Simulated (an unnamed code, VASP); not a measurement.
## ZnSe in two plane-wave programs

Aim: how closely do two programs agree when they are given the same cell, functional and k mesh? The cell is generated by rule, not measured, and may not be a known phase. The structure shown is the end of the unnamed-code relaxation below.

Calculated with the unnamed code; plane waves, with VASP 6.6.1 beside it; PBEsol.

## Step 1: The starting structure

The structure is tetragonal, space group I-4m2 (No. 119). Conventional cell: a = 4.002 Å, b = 4.002 Å, c = 5.598 Å, α = 90.00°, β = 90.00°, γ = 90.00°. Zn has 4 Se at 2.44 Å nearest. Se has 4 Zn at 2.44 Å nearest. Farther neighbours and most contacts between anions are not listed.

## Step 2: unnamed code: relaxation, PBEsol

The unnamed code runs on its default PAW (the set named soft_2) files.

This run makes the geometry at which the two programs are then compared.

input.yaml

```yaml
crystal:
  lattice:
    - [4.002, 0.0, 0.0]
    - [0.0, 4.002, 0.0]
    - [0.0, 0.0, 5.7962221264]
  atoms:
    - { symbol: Zn, position: [0.0, 0.0, 0.0] }
    - { symbol: Se, position: [0.5, 0.0, 0.25] }
    - { symbol: Zn, position: [0.5, 0.5, 0.5] }
    - { symbol: Se, position: [0.0, 0.5, 0.75] }
kpoints:
  mp_grid: { grid: [6, 6, 4] }
scf:
  occupations: { method: fixed }
  max_iter: 120
hamiltonian:
  xc: pbesol
output: {}
relax:
  f_tol: 0.01
  max_steps: 40
  cell: { fix: [a, b, angles] }
```

On the command line:

```console
> dft run input.yaml --threads 4 --pin off --max-ram 10240MiB --backend cpu --events-out ev --progress --plain --runs-dir out
```

Numbers of over 12 decimals in the logs are rounded to 6 here.

What it wrote:

```text
Engine: dft, aarch64-unknown-linux-gnu
Pseudopotentials: kind: paw
Pseudopotential: Zn, paw, valence charge 12, recommended cutoff 420 eV (normal), Zn.paw
Pseudopotential: Se, paw, valence charge 16, recommended cutoff 420 eV (normal), Se.paw
Functional definition: PBEsol
  exchange = pbesol_x
  correlation = pbesol_c
Crystal: 4 atoms, lattice volume = 92.832 Å³
Basis set: ecut = 420 eV, 1835 PW (Γ), exchange–correlation on 54×54×80 points (8 copies of the dense FFT grid, shifted against one another)
Bands: 34, of which v1, the nominal top of the filled ones, is band 28 counted from 1 (27 counted from 0)
Symmetry: 16 space group operations
Space group: I-4m2 (ITA 119), of the structure as read, at distance tolerance 4.5e-5 Å
k-points: 30 of 144 (time reversal used)
Non-local potential: Zn, projectors of the file, l = 0: 2, l = 1: 2, l = 2: 3, l = 3: 1
Non-local potential: Se, projectors of the file, l = 0: 2, l = 1: 2, l = 2: 3, l = 3: 1
PAW form: soft (Blöchl's): semilocal exchange-correlation on the pseudo side does not see the compensation charge
PAW frozen core: Zn, regenerated for the run's functional, and the local potential with it (the file was generated under x = pbe(κ = 0.804, μ = 0.219515), c = pbe(β = 0.066725))
PAW frozen core: Se, regenerated for the run's functional, and the local potential with it (the file was generated under x = pbe(κ = 0.804, μ = 0.219515), c = pbe(β = 0.066725))
PAW one-centre angular grid: Zn, 590 points (default); XC on 64 Gauss nodes
PAW one-centre angular grid: Se, 590 points (default); XC on 64 Gauss nodes
Initial density: superposition of atomic densities (neutral atoms: chi_scale 0, normalization atom), corrected by the library's trained network
Initial wavefunctions: pseudopotential atomic-orbital guess
Functional: x = pbesol(κ = 0.804, μ = 0.123457), c = pbesol(β = 0.046)
SCF iter   1: F=—  HF=-17412.880777 eV  |F-HF|=—  |Δ(HF+E_count)|=         —  Δρ=3.74e-3  dr2=1.32e-2  ethr=1.77e-3  ⟨swp⟩=4.9  Hψ=3761  notcnv=0  defer=108
preconditioner: auto → Resta (q_TF=auto, 2.508 Å⁻¹)  ε∞=5.5  [insulator: Δε(μ)=1.028 eV  Ē_g=10.961 eV  n_scr=28 (ndim 8)  ℏωp=23.1 eV  f_vac=0.124  ε∞_Penn≈5.5]
SCF iter   2: F=—  HF=-17412.876580 eV  |F-HF|=—  |Δ(HF+E_count)|=   4.20e-3  Δρ=1.33e-3  dr2=3.10e-3  ethr=2.36e-5  ⟨swp⟩=2.0  Hψ=1802  notcnv=0  defer=120
SCF iter   3: F=—  HF=-17412.876108 eV  |F-HF|=—  |Δ(HF+E_count)|=   4.72e-4  Δρ=1.07e-3  dr2=9.72e-4  ethr=5.54e-6  ⟨swp⟩=2.0  Hψ=1523  notcnv=0  defer=90
automatic band count: iteration 3 solves 33 bands in place of 34: the levels show a gap, and the empty bands left out lie too high to hold charge; the band table lists the bands solved (type scf.n_extra_bands for more)
SCF iter   4: F=—  HF=-17412.875941 eV  |F-HF|=—  |Δ(HF+E_count)|=   1.67e-4  Δρ=3.34e-4  dr2=1.27e-4  ethr=1.74e-6  ⟨swp⟩=2.0  Hψ=1502  notcnv=0  defer=90
SCF iter   5: F=—  HF=-17412.876006 eV  |F-HF|=—  |Δ(HF+E_count)|=   6.47e-5  Δρ=1.37e-4  dr2=2.13e-5  ethr=2.27e-7  ⟨swp⟩=2.0  Hψ=1503  notcnv=0  defer=51
SCF iter   6: F=—  HF=-17412.876028 eV  |F-HF|=—  |Δ(HF+E_count)|=   2.22e-5  Δρ=2.83e-5  dr2=5.77e-7  ethr=3.81e-8  ⟨swp⟩=2.1  Hψ=1498  notcnv=0  defer=26
SCF iter   7: F=-17412.876029 eV  HF=-17412.876029 eV  |F-HF|=3.71e-8  |Δ(HF+E_count)|=   1.23e-6  Δρ=6.99e-6  dr2=3.20e-8  ethr=1.79e-10  ⟨swp⟩=4.0  Hψ=3628  notcnv=0
SCF 1 converged in 7 iterations: F = -17412.876029 eV  dr2 = 3.20e-8
  greatest PAW one-centre occupation: 1.000 electrons in one spin orbital (limit 2), on the Se atom at site 3 (counted from 0), in its partial waves of l = 2
relax step   1: F+E_penalty+E_count = -17412.87602914 eV  Δ(F+E_penalty+E_count) = +0.000e0 eV  max|allowed force component| = 1.125e-16 eV/Å  Δτ_max = 0.0000 Å  P = -2.264 GPa  Ω = 92.832 Å³  fix = [a, b, alpha, beta, gamma]  reactions: a -1.942, b -1.942 GPa  (7 SCF iters, dr2 threshold 1.00e-7 eV, accepted)
[...]
relax step   2: F+E_penalty+E_count = -17412.90377939 eV  Δ(F+E_penalty+E_count) = -2.775e-2 eV  max|allowed force component| = 1.240e-16 eV/Å  Δτ_max = 0.0000 Å  P = -0.763 GPa  Ω = 90.481 Å³  energy of the carried Pulay correction = +7.218e-4 eV  fix = [a, b, alpha, beta, gamma]  reactions: a -0.769, b -0.769 GPa  (6 SCF iters, dr2 threshold 4.00e-7 eV, accepted)
[...]
relax step   3: F+E_penalty+E_count = -17412.90587853 eV  Δ(F+E_penalty+E_count) = -2.099e-3 eV  max|allowed force component| = 5.378e-17 eV/Å  Δτ_max = 0.0000 Å  P = -0.192 GPa  Ω = 89.662 Å³  energy of the carried Pulay correction = +9.775e-4 eV  fix = [a, b, alpha, beta, gamma]  reactions: a -0.305, b -0.305 GPa  (5 SCF iters, dr2 threshold 4.00e-7 eV, accepted)
[...]
relax step   4: F+E_penalty+E_count = -17412.90491722 eV  Δ(F+E_penalty+E_count) = +9.613e-4 eV  max|allowed force component| = 5.551e-17 eV/Å  Δτ_max = 0.0000 Å  P = -0.194 GPa  Ω = 89.662 Å³  fix = [a, b, alpha, beta, gamma]  reactions: a -0.306, b -0.306 GPa  stress off target by 2.89e-2 GPa on what of the cell is left free  SCF on the basis re-selected at this cell (its energy is not comparable with the rows above)  (7 SCF iters)
basis re-selected at this cell: Δ(F+E_penalty+E_count) = +9.613e-4 eV, ΔP = -0.002 GPa vs the last step (what re-selecting the basis moved, of the pressure what is left beyond the Pulay correction that the steps carried, after the strain that the cell walked since its last selection, with what the two solves' SCF thresholds leave and, on support functions, any second-order correction that the steps lacked; it is no m [...]
SCF converged after 7 iterations
Free energy (F): -17412.904917 eV
Harris-Foulkes:  -17412.904917 eV  (|F-HF|=2.91e-11)
Internal energy: -17412.904917 eV  (E = F + TS)
E sigma→0 (E₀):  -17412.904917 eV
Fermi energy:    6.882587 eV
--- Per-component energies (eV) ---
  E_band       = -762.921801
  E_kinetic    = 500.701192
  E_local      = -8743.723902  (includes V_loc(G=0)·N_el)
  E_nonlocal   = 45.259084
  E_hartree    = 4046.485705
  E_xc         = -478.244592
  E_vxc        = -301.544265  (∫ρ·V_xc dr)
  E_paw        = -7317.555432  (= ΣΔE_a)
  E_vpaw       = -356.583304  (= ΣTr[D̂ρ^β])
  E_aug_tail   = -0.001856  (compensation charges beyond the density's cutoff)
  E_ewald      = -5469.436726
  E_core_change = 3.611611  (= ΣΔE_core)
  E_smearing   = -0.000000  (= −TS)
  E_closure    = -0.000000  (closes the sum)
  Σ components = -17412.904917   (vs F -17412.904917, Δ=0.00e0)
--- Forces (eV/Å), atoms counted from 1 ---
  atom   1  Zn     0.00000000     0.00000000     0.00000000
  atom   2  Se    -0.00000000    -0.00000000    -0.00000000
  atom   3  Zn     0.00000000     0.00000000     0.00000000
  atom   4  Se    -0.00000000    -0.00000000    -0.00000000
  max |Σ_I F_I| component: 1.32e-16 eV/Å
--- Stress (GPa, compression-positive) ---
       -0.305804       0.000000       0.000000
        0.000000      -0.305804       0.000000
        0.000000       0.000000       0.028933
  P = ⅓ Tr σ = -0.1942 GPa (-1.942 kbar)
--- Relaxed structure (3 steps of the walk, 3 accepted, 1 SCFs on fresh bases) ---
  F+E_penalty+E_count = -17412.90491722 eV   max|allowed force component| = 5.551e-17 eV/Å   (the final SCF, on the basis selected at the relaxed cell)
  cell:  # Å, volume = 89.6625 Å³
    - [4.002, 0, 0]
    - [0, 4.002, 0]
    - [0, 0, 5.598306]
  atoms:
    - { symbol: Zn, position: [0, 0.0, 0] }
    - { symbol: Se, position: [0.5, 0, 0.25] }
    - { symbol: Zn, position: [0.5, 0.5, 0.5] }
    - { symbol: Se, position: [0, 0.5, 0.75] }
```

Wall time 7.6 s (4 threads of Arm Neoverse V1, shared host); peak memory 0.4 GiB.

## Step 3: VASP: single point, PBEsol

The same cell, functional and mesh now go to VASP, with its own data sets.

Lines of VASP's logs that name or quote its potential files are left out.

INCAR

```
SYSTEM = ZnSe
PREC = Accurate
ENCUT = 500
EDIFF = 1E-06
NELM = 120
ISMEAR = 0
SIGMA = 0.01
LREAL = .FALSE.
ALGO = Normal
GGA = PS
NBANDS = 24
LORBIT = 11
LWAVE = .FALSE.
LCHARG = .FALSE.
ISIF = 2
LASPH = .TRUE.
GGA_COMPAT = .FALSE.
EFERMI = MIDGAP
```

POSCAR

```
ZnSe
1.0
    4.0020000000      0.0000000000      0.0000000000
    0.0000000000      4.0020000000      0.0000000000
    0.0000000000      0.0000000000      5.5983060759
Zn Se
2 2
Direct
    0.0000000000      0.0000000000      0.0000000000
    0.5000000000      0.5000000000      0.5000000000
    0.5000000000      0.0000000000      0.2500000000
    0.0000000000      0.5000000000      0.7500000000
```

KPOINTS

```
Automatic mesh
0
Gamma
6 6 4
0 0 0
```

Potentials, in the order of the species: Zn and Se (PBE family, release 64).

On the command line:

```console
> mpirun -np 1 vasp_std
```

What it wrote:

```text
[banner, memory and clock lines left out]
running    1 mpi-ranks, on    1 nodes
 distrk:  each k-point on    1 cores,    1 groups
 distr:  one band on    1 cores,    1 groups

 POSCAR found type information on POSCAR ZnSe
 POSCAR found :  2 types and       4 ions
|                                                                             |
|               ----> ADVICE to this user running VASP <----                  |
|                                                                             |
|     You enforced a specific xc type in the INCAR file but a different       |
|     [... a line on the potential file left out ...]
|     I HOPE YOU KNOW WHAT YOU ARE DOING!                                     |
|                                                                             |

 LDA part: xc-table for (Slater+PW92), standard interpolation
 POSCAR, INCAR and KPOINTS ok, starting setup
 FFT: planning ... GRIDC
 FFT: planning ... GRID_SOFT
 FFT: planning ... GRID
 WAVECAR not read
 entering main loop
       N       E                     dE             d eps       ncg     rms          rms(c)
DAV:   1     0.218037276133E+03    0.21804E+03   -0.16828E+04  1440   0.168E+03
DAV:   2     0.407085456679E+01   -0.21397E+03   -0.20776E+03  1552   0.338E+02
DAV:   3    -0.138680206452E+02   -0.17939E+02   -0.17863E+02  1776   0.100E+02
DAV:   4    -0.141513689573E+02   -0.28335E+00   -0.28324E+00  1632   0.133E+01
DAV:   5    -0.141534512307E+02   -0.20823E-02   -0.20820E-02  1736   0.104E+00    0.679E+00
DAV:   6    -0.135620786616E+02    0.59137E+00   -0.16559E+00  1840   0.363E+01    0.524E+00
DAV:   7    -0.135474142414E+02    0.14664E-01   -0.82572E-01  1528   0.577E+00    0.220E+00
DAV:   8    -0.135432313682E+02    0.41829E-02   -0.16287E-02  1768   0.180E+00    0.647E-01
DAV:   9    -0.135425520159E+02    0.67935E-03   -0.52077E-03  1720   0.136E+00    0.105E-01
DAV:  10    -0.135425788695E+02   -0.26854E-04   -0.59516E-04  1816   0.346E-01    0.524E-02
DAV:  11    -0.135426429162E+02   -0.64047E-04   -0.16688E-04  1640   0.106E-01    0.122E-02
DAV:  12    -0.135426402418E+02    0.26744E-05   -0.51487E-05  2048   0.132E-01    0.416E-03
DAV:  13    -0.135426406457E+02   -0.40392E-06   -0.62894E-06  1600   0.353E-02
   1 F= -.13542641E+02 E0= -.13542641E+02  d E =0.000000E+00
```

OUTCAR, selected parts (step 3):

```text
ion  position               nearest neighbor table
   1  0.000  0.000  0.000-   3 2.44   4 2.44   4 2.44   3 2.44
   2  0.500  0.500  0.500-   3 2.44   4 2.44   3 2.44   4 2.44
   3  0.500  0.000  0.250-   1 2.44   2 2.44   2 2.44   1 2.44
   4  0.000  0.500  0.750-   1 2.44   2 2.44   1 2.44   2 2.44

  LATTYP: Found a simple tetragonal cell.
 ALAT       =     4.0020000000
 C/A-ratio  =     1.3988770804

 Subroutine GETGRP returns: Found  8 space group operations
 (whereof  8 operations were pure point group operations)

The static configuration has the point symmetry D_2d.

 Found     30 irreducible k-points:

   k-points           NKPTS =     30   k-points in BZ     NKDIM =     30   number of bands    NBANDS=     24

   dimension x,y,z NGX =    30 NGY =   30 NGZ =   42
   dimension x,y,z NGXF=    60 NGYF=   60 NGZF=   84

   ENCUT  =  500.0 eV  36.75 Ry    6.06 a.u.   7.30  7.30 10.21*2*pi/ulx,y,z

   NELECT =      36.0000    total number of electrons

 k-points in reciprocal lattice and weights: Automatic mesh
   0.00000000  0.00000000  0.00000000       0.007
   0.16666667  0.00000000  0.00000000       0.028
   0.33333333  0.00000000  0.00000000       0.028
   0.50000000  0.00000000  0.00000000       0.014
   0.16666667  0.16666667  0.00000000       0.028
   0.33333333  0.16666667  0.00000000       0.056
   0.50000000  0.16666667  0.00000000       0.028
   0.33333333  0.33333333  0.00000000       0.028
   0.50000000  0.33333333  0.00000000       0.028
[...]
0.50000000  0.33333333  0.50000000       0.028
   0.50000000  0.50000000  0.50000000       0.007

 average (electrostatic) potential at core
       1 -36.8386       2 -36.8386       3 -55.8342       4 -55.8342

 E-fermi :   2.2477

 k-point     1 :       0.0000    0.0000    0.0000
  band No.  band energies     occupation
    ...
     14      -0.6839      2.00000
     15      -0.6839      2.00000
     16       1.6065      2.00000
     17       1.6065      2.00000
     18       1.6459      2.00000
     19       2.8495      0.00000
     20       4.3891      0.00000
     21       4.9189      0.00000
     22       7.3439      0.00000
     23       7.3473      0.00000
    ...

 k-point     2 :       0.1667    0.0000    0.0000
  band No.  band energies     occupation
    ...
     14      -1.2758      2.00000
     15      -0.4962      2.00000
     16       0.1874      2.00000
     17       1.2051      2.00000
     18       1.5146      2.00000
     19       4.0518      0.00000
     20       4.7813      0.00000
     21       6.0033      0.00000
     22       7.1214      0.00000
     23       7.5376      0.00000
    ...

 k-point     3 :       0.3333    0.0000    0.0000
  band No.  band energies     occupation
    ...
     14      -1.6257      2.00000
     15      -1.4440      2.00000
     16       0.0023      2.00000
     17       0.1325      2.00000
     18       1.1966      2.00000
     19       5.1833      0.00000
     20       5.3022      0.00000
     21       7.3426      0.00000
     22       7.9058      0.00000
     23       8.0607      0.00000
    ...

  Total       -0.0316324     -0.0316324      0.1542708      0.0000000      0.0000000      0.0000000
  in kB       -0.5652396     -0.5652396      2.7566613      0.0000000      0.0000000      0.0000000
  external PRESSURE =       0.5420607 kB  Pullay stress =       0.0000000 kB

  energy-cutoff  :      500.00
  volume of cell :       89.66
      direct lattice vectors                 reciprocal lattice vectors
     4.002000000  0.000000000  0.000000000     0.249875062  0.000000000  0.000000000
     0.000000000  4.002000000  0.000000000     0.000000000  0.249875062  0.000000000
     0.000000000  0.000000000  5.598306076     0.000000000  0.000000000  0.178625460

 POSITION                                       TOTAL-FORCE (eV/Angst)
 -----------------------------------------------------------------------------------
      0.00000      0.00000      0.00000        -0.000000     -0.000000      0.000000
      2.00100      2.00100      2.79915         0.000000     -0.000000     -0.000000
      2.00100      0.00000      1.39958        -0.000000      0.000000      0.000000
      0.00000      2.00100      4.19873        -0.000000      0.000000      0.000000
 -----------------------------------------------------------------------------------
    total drift:                                0.000000      0.000000      0.000000

  FREE ENERGIE OF THE ION-ELECTRON SYSTEM (eV)
  ---------------------------------------------------
  free  energy   TOTEN  =       -13.5426406457 eV

  energy  without entropy=      -13.5426406457  energy(sigma->0) =      -13.54264065

 total charge
# of ion       s       p       d       tot
------------------------------------------
    1        0.541   0.462   9.786  10.789
    2        0.541   0.462   9.786  10.789
    3        1.437   2.420   0.032   3.889
    4        1.437   2.420   0.032   3.889
--------------------------------------------------
tot          3.956   5.765  19.635  29.356

[... 3 further parts left out ...]
```

The run ends at a pressure of 0.05 GPa.

## Step 4: Side by side

Known differences besides the potentials themselves: fixed occupations in the unnamed code, narrow Gaussian smearing in VASP; the data sets hold 56 valence electrons in the unnamed code (on its default PAW (the set named soft_2) files) and 36 in VASP; the cutoff is 420 eV in the unnamed code and 500 eV in VASP; the unnamed code makes its cores anew for this functional, VASP keeps those of its PBE data sets; the unnamed code's pressure holds a Pulay correction, VASP's none. Total energies have different zeros and are not compared.

The two programs side by side:

| quantity | unnamed code | VASP | difference |
| --- | --- | --- | --- |
| pressure (GPa) | -0.19 | 0.05 | -0.25 |
| gap on the k mesh (eV) | 1.200 | 1.204 | -0.004 |

A gap on the mesh is an upper bound, since the band edges may lie between its points.

## Step 5: Outcome

| Quantity | Value |
| --- | --- |
| difference in gap on the k mesh (single point, PBEsol) | -0.0040 eV |

The difference in gap on the k mesh is -0.0040 eV (single point, PBEsol), within the 0.08 eV picked in this series as the mark of a large difference. The data sets hold unlike numbers of valence electrons (56 in the unnamed code and 36 in VASP), so part of the differences may come from the potentials. How closely two codes agree says nothing of how well the functional describes the real material.

[Lines on the potential files, build, host, timing and source positions are cut from VASP's logs without a mark.]

[Logs are printed without paths, hosts, clocks, repeated set-up lines and the standing remarks that a program may print on its own settings, such as how far it seeks lower states.]

[Hosts, paths, dates, database ids (printed as entryN), source tags and the programs' standing remarks are cut or masked in the printed files.]

[VASP runs that did not converge can be left out without a line of their own.]
